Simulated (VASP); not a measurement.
A cell of MgS (rock salt) near equilibrium:

```
CELL_PARAMETERS angstrom
      0.00000     2.61163     2.61163
      2.61163     0.00000     2.61163
      2.61163     2.61163     0.00000
ATOMIC_POSITIONS crystal
  Mg 0.00000 0.00000 0.00000
  S  0.50000 0.50000 0.50000
```

Level of theory: PBE GGA, VASP's PBE PAW potentials (set 64) (plane waves; VASP 6.6.1).

| run | ΔE (meV/atom) | σxx | σyy | σzz | largest shear component, with its sign (GPa) | largest force (eV/Å) | gap (eV) |
|---|---|---|---|---|---|---|---|
| as it is | 0.0 | -0.02 | -0.02 | -0.02 | 0.00 | 0.000 | 2.75 |
| after one change | 3.7 | 0.60 | -0.07 | -0.07 | 0.00 | 0.202 | 2.75 |
Stress is in GPa, positive when the cell is compressed; gaps are those on the k-mesh, and 0.00 means metallic.

**Question.** Which change was made?
A. isotropic strain of +1.5 %
B. atom 1 (Mg) moved by -0.075 Å along x
C. isotropic strain of +4.0 %
D. biaxial strain of +3.0 % in the xz plane

**Answer.** B, atom 1 (Mg) moved by -0.075 Å along x

The compound is MgS in the rock salt structure.
